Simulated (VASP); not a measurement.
# AgF (P6_3mc) in VASP: further runs, part 2 of 2

VASP 6.6.1.

### 3 Single point, PBE (strain +3.0%)

Input file INCAR:

```
  PREC = Accurate
  ENCUT = 700
  EDIFF = 1E-6
  ISMEAR = -1
  SIGMA = 0.02
  LREAL = F
  LASPH = T
  NELM = 120
  ALGO = Normal
  ISIF = 2
  LWAVE = F
  LCHARG = T
  GGA = PE
  LELF = T
  LVHAR = T
  NBANDS = 34
  GGA_COMPAT = F
```

Input file KPOINTS:

```
Automatic mesh
0
Gamma
  12 12 4
```

Input file POSCAR:

```
AgF
1.0
    3.1785068225      0.0000000000      0.0000000000
   -1.5892534113      2.7526676544      0.0000000000
    0.0000000000      0.0000000000      7.6671887293
Ag F
2 2
Direct
    0.3333333333      0.6666666667      0.0425556246
    0.6666666667      0.3333333333      0.5425556246
    0.3333333333      0.6666666667      0.3324443754
    0.6666666667      0.3333333333      0.8324443754
```

Potentials or basis: VASP PAW PBE potentials, release 64 (Ag_sv_GW, F).

Started as:

```sh
$ cat potpaw_PBE.64/Ag_sv_GW/POTCAR potpaw_PBE.64/F/POTCAR > POTCAR
$ mpirun -np 1 vasp_std > vasp.out
```

OUTCAR:

```text
PREC = Accurate
   ENCUT = 700
   EDIFF = 1E-6
   ISMEAR = -1
   LREAL = F
   LASPH = T
   NELM = 120
   ISIF = 2
   GGA = PE

 ion  position               nearest neighbor table
   1  0.333  0.667  0.043-   3 2.22
   2  0.667  0.333  0.543-   4 2.22
   3  0.333  0.667  0.332-   1 2.22
   4  0.667  0.333  0.832-   2 2.22

  LATTYP: Found a hexagonal cell.
 ALAT       =     3.1785068225
 C/A-ratio  =     2.4121982923

  Lattice vectors:

 A1 = (   3.1785068225,   0.0000000000,   0.0000000000)
 A2 = (  -1.5892534113,   2.7526676544,   0.0000000000)
 A3 = (   0.0000000000,   0.0000000000,   7.6671887293)

Analysis of symmetry for initial positions (statically):
=====================================================================
 Subroutine PRICEL returns:
 Original cell was already a primitive cell.

 Routine SETGRP: Setting up the symmetry group for a
 hexagonal supercell.

 Subroutine GETGRP returns: Found 12 space group operations
 (whereof  6 operations were pure point group operations)
 out of a pool of 24 trial point group operations.

The static configuration has the point symmetry C_3v.
 The point group associated with its full space group is C_6v.

Analysis of symmetry for dynamics (positions and initial velocities):
=====================================================================
 Subroutine PRICEL returns:
 Original cell was already a primitive cell.

 Routine SETGRP: Setting up the symmetry group for a
 hexagonal supercell.

 Subroutine GETGRP returns: Found 12 space group operations
 (whereof  6 operations were pure point group operations)
 out of a pool of 24 trial point group operations.

The dynamic configuration has the point symmetry C_3v.
 The point group associated with its full space group is C_6v.

 Subroutine INISYM returns: Found 12 space group operations
 (whereof  6 operations are pure point group operations),
 and found     1 'primitive' translations

----------------------------------------------------------------------------------------

                                     Primitive cell

  volume of cell :      67.0831

  direct lattice vectors                    reciprocal lattice vectors
     3.178506823  0.000000000  0.000000000     0.314613136  0.181641979  0.000000000
    -1.589253411  2.752667654  0.000000000     0.000000000  0.363283958  0.000000000
     0.000000000  0.000000000  7.667188729     0.000000000  0.000000000  0.130425901

  length of vectors
     3.178506823  3.178506823  7.667188729     0.363283958  0.363283958  0.130425901

  position of ions in fractional coordinates (direct lattice)
     0.333333333  0.666666667  0.042555625
     0.666666667  0.333333333  0.542555625
     0.333333333  0.666666667  0.332444375
     0.666666667  0.333333333  0.832444375

  ion indices of the primitive-cell ions
   primitive index   ion index
                 1           1
                 2           2
                 3           3
                 4           4

----------------------------------------------------------------------------------------

 KPOINTS: Automatic mesh

Automatic generation of k-mesh.
 Grid dimensions read from file:
 generate k-points for:   12   12    4

 Generating k-lattice:

  Cartesian coordinates                     Fractional coordinates (reciprocal lattice)
     0.026217761  0.015136832  0.000000000     0.083333333  0.000000000  0.000000000
     0.000000000  0.030273663  0.000000000     0.000000000  0.083333333  0.000000000
     0.000000000  0.000000000  0.032606475     0.000000000  0.000000000  0.250000000

  Length of vectors
     0.030273663  0.030273663  0.032606475

  Shift w.r.t. Gamma in fractional coordinates (k-lattice)
     0.000000000  0.000000000  0.000000000

 Subroutine IBZKPT returns following result:
 ===========================================

 Found     57 irreducible k-points:

 Following reciprocal coordinates:
            Coordinates               Weight
  0.000000  0.000000  0.000000      1.000000
  0.083333 -0.000000  0.000000      6.000000
  0.166667  0.000000  0.000000      6.000000
  0.250000  0.000000  0.000000      6.000000
  0.333333 -0.000000  0.000000      6.000000
  0.416667  0.000000  0.000000      6.000000
[... 16 lines left out ...]
  0.250000  0.000000  0.250000     12.000000
  0.333333 -0.000000  0.250000     12.000000
 [... further k-points ...]
   k-points           NKPTS =     57   k-points in BZ     NKDIM =     57   number of bands    NBANDS=     34
   number of dos      NEDOS =    301   number of ions     NIONS =      4
   total plane-waves  NPLWV =  54880
   dimension x,y,z NGX =    28 NGY =   28 NGZ =   70
   dimension x,y,z NGXF=    56 NGYF=   56 NGZF=  140
   ions per type =               2   2
   NGX,Y,Z   is equivalent  to a cutoff of  14.64, 14.64, 15.18 a.u.
   NGXF,Y,Z  is equivalent  to a cutoff of  29.29, 29.29, 30.36 a.u.
 SYSTEM =  unknown system
   PREC   = accura    normal or accurate (medium, high low for compatibility)
   ISTART =      0    job   : 0-new  1-cont  2-samecut
   ICHARG =      2    charge: 1-file 2-atom 10-const
   ISPIN  =      1    spin polarized calculation?
   LNONCOLLINEAR =      F non collinear calculations
   LSORBIT =      F    spin-orbit coupling
   LASPH  =      T    aspherical Exc in radial PAW
   ENCUT  =  700.0 eV  51.45 Ry    7.17 a.u.   6.86  6.86 16.54*2*pi/ulx,y,z
   NELM   =    120;   NELMIN=  2; NELMDL= -5     # of ELM steps
   EDIFF  = 0.1E-05   stopping-criterion for ELM
   LREAL  =      F    real-space projection
   EDIFFG = 0.1E-04   stopping-criterion for IOM
   NSW    =      0    number of steps for IOM
   IBRION =     -1    ionic relax: 0-MD 1-quasi-New 2-CG
   NFREE  =      0    steps in history (QN), initial steepest desc. (CG)
   ISIF   =      2    stress and relaxation
   ISYM   =      2    0-nonsym 1-usesym 2-fastsym
   POTIM  = 0.5000    time-step for ionic-motion
   TEBEG  =    0.0;   TEEND  =   0.0 temperature during run
   PSTRESS=    0.0 pullay stress
   NELECT =      52.0000    total number of electrons
   NUPDOWN=      -1.0000    fix difference up-down
   EMIN   =  10.00;   EMAX   =-10.00  energy-range for DOS
   EFERMI =   0.00;   METHOD = LEGACY
   ISMEAR =    -1;   SIGMA  =   0.02  broadening in eV -4-tet -1-fermi 0-gaus
   EFERMI_NEDOS =   21; number of points for ismear=-14 and -15
   IALGO  =     38    algorithm
   IMIX   =      4    mixing-type and parameters
     AMIX     =   0.40;   BMIX     =  1.00
     AMIX_MAG =   1.60;   BMIX_MAG =  1.00
  volume/ion in A,a.u.               =      16.77       113.17
  Fermi-wavevector in a.u.,A,eV,Ry     =   1.503851  2.841867 30.770514  2.261569
  Thomas-Fermi vector in A             =   2.614908
   LORBIT       =      0    0 simple, 1 ext, 2 COOP (PROOUT), +10 PAW based schemes
   GGA     = PE    functional components
   LHFCALC =     F    Hartree Fock is set to
   AEXX    =    0.0000 exact exchange contribution
   IVDW    =     0    specifies the selected vdW correction
   LEPSILON=     F    determine dielectric tensor
   LRPA    =     F    only Hartree local field effects (RPA)
 non-spin polarized calculation
  energy-cutoff  :      700.00
  volume of cell :       67.08
 maximum number of plane-waves:      2844
 NGX is ok and might be reduce to    28
   NGX = 13   NGY = 13   NGZ = 33

 number of electron      51.9999999 magnetization

 Free energy of the ion-electron system (eV)
  ---------------------------------------------------
  ext. energy  EPLUGINS =         0.00000000
  ---------------------------------------------------
  free energy    TOTEN  =        -8.58150271 eV

  energy without entropy =       -8.58150220  energy(sigma->0) =       -8.58150246

 E-fermi :   1.3008     XC(G=0): -10.0902

 val. band max:        1.0682676198   @ k =   0.3333   0.0833   0.0000
 cond. band min:       1.4608929375   @ k =   0.0000   0.0000   0.0000
 fundamental gap:      0.3926253177
 Fermi energy:         1.3008295474

 k-point     1 :       0.0000    0.0000    0.0000
  band No.  band energies     occupation
      1     -88.1798      2.00000
      2     -88.1797      2.00000
      3     -51.6951      2.00000
      4     -51.6951      2.00000
      5     -51.6950      2.00000
      6     -51.6950      2.00000
[... 877 lines left out ...]
     33      15.8598      0.00000
     34      16.0355      0.00000

 [... further k-points ...]

------------------------ aborting loop because EDIFF is reached ----------------------------------------

  FORCE on cell =-STRESS in cart. coord.  units (eV):
  Direction    XX          YY          ZZ          XY          YZ          ZX
  --------------------------------------------------------------------------------------
  -------------------------------------------------------------------------------------
  Total       -0.2359959     -0.2359959     -2.1673608      0.0000000      0.0000000      0.0000000
  in kB       -5.6364020     -5.6364020    -51.7641054      0.0000000      0.0000000      0.0000000
  external PRESSURE =     -21.0123031 kB  Pullay stress =       0.0000000 kB

 VOLUME and BASIS-vectors are now :
 -----------------------------------------------------------------------------
  energy-cutoff  :      700.00
  volume of cell :       67.08
      direct lattice vectors                 reciprocal lattice vectors
     3.178506823  0.000000000  0.000000000     0.314613136  0.181641979  0.000000000
    -1.589253411  2.752667654  0.000000000     0.000000000  0.363283958  0.000000000
     0.000000000  0.000000000  7.667188729     0.000000000  0.000000000  0.130425901

 POSITION                                       TOTAL-FORCE (eV/Angst)
 -----------------------------------------------------------------------------------
     -0.00000      1.83511      0.32628         0.000000     -0.000000      0.073874
      1.58925      0.91756      4.15988        -0.000000      0.000000      0.073874
     -0.00000      1.83511      2.54891         0.000000     -0.000000     -0.073874
      1.58925      0.91756      6.38251        -0.000000      0.000000     -0.073874
 -----------------------------------------------------------------------------------
    total drift:                               -0.000001      0.000001     -0.002844

  FREE ENERGIE OF THE ION-ELECTRON SYSTEM (eV)
  ---------------------------------------------------
  free  energy   TOTEN  =        -8.5815027150 eV

  energy  without entropy=       -8.5815022006  energy(sigma->0) =       -8.58150246
```

OSZICAR:

```text
N       E                     dE             d eps       ncg     rms          rms(c)
DAV:   1     0.118394555321E+04    0.11839E+04   -0.36384E+04  4156   0.214E+03
DAV:   2     0.102578002950E+03   -0.10814E+04   -0.10137E+04  3876   0.883E+02
DAV:   3    -0.973152431216E+01   -0.11231E+03   -0.10680E+03  6244   0.298E+02
DAV:   4    -0.144288630559E+02   -0.46973E+01   -0.46205E+01  5912   0.646E+01
DAV:   5    -0.145026335459E+02   -0.73770E-01   -0.73588E-01  5824   0.843E+00    0.132E+01
DAV:   6    -0.915629586076E+01    0.53463E+01   -0.24122E+01  5920   0.653E+01    0.716E+00
DAV:   7    -0.873103909689E+01    0.42526E+00   -0.15911E+00  5486   0.257E+01    0.333E+00
DAV:   8    -0.859014011437E+01    0.14090E+00   -0.64574E-01  5298   0.103E+01    0.814E-01
DAV:   9    -0.858044284285E+01    0.96973E-02   -0.55653E-02  6040   0.500E+00    0.223E-01
DAV:  10    -0.858131464891E+01   -0.87181E-03   -0.35325E-03  5424   0.553E-01    0.108E-01
DAV:  11    -0.858149981437E+01   -0.18517E-03   -0.20935E-04  6086   0.177E-01    0.196E-02
DAV:  12    -0.858149972972E+01    0.84647E-07   -0.35373E-05  5778   0.728E-02    0.724E-03
DAV:  13    -0.858150229262E+01   -0.25629E-05   -0.28861E-06  3720   0.180E-02    0.273E-03
DAV:  14    -0.858150271496E+01   -0.42234E-06   -0.11065E-06  3624   0.125E-02
   1 F= -.85815027E+01 E0= -.85815025E+01  d E =-.514364E-06
```

stdout:

```text
POSCAR found type information on POSCAR AgF
 POSCAR found :  2 types and       4 ions
 scaLAPACK will be used
 LDA part: xc-table for (Slater+PW92), standard interpolation
 POSCAR, INCAR and KPOINTS ok, starting setup
 FFT: planning ... GRIDC
 FFT: planning ... GRID_SOFT
 FFT: planning ... GRID
 WAVECAR not read
 entering main loop
```

Run time: 3 min. Hardware: 1 thread of Intel Xeon Platinum 8375C at 2.90GHz (Ice Lake), shared host; peak memory 0.35 GiB.

What came out:

| Quantity | Value |
| --- | --- |
| Free energy | -8.5815 eV |
| Pressure | -2.1 GPa |
| Largest force | 0.074 eV/Å |
| Band gap on the k mesh | 0.39 eV (least direct gap 0.72 eV) |

Forces in eV/Å, atoms in the order of the input:
```
Ag   0.000  0.000  0.074
Ag   0.000  0.000  0.074
F    0.000  0.000 -0.074
F    0.000  0.000 -0.074
```

Stress tensor (GPa, compression positive):
```
-0.56  0.00  0.00
 0.00 -0.56  0.00
 0.00  0.00 -5.18
```

Caveat: the cell differs from its parent crystal (strain +3.0%); the structure was generated, so it needn't be the stable form of AgF; semilocal functionals underestimate gaps, and a narrow one can read as zero.
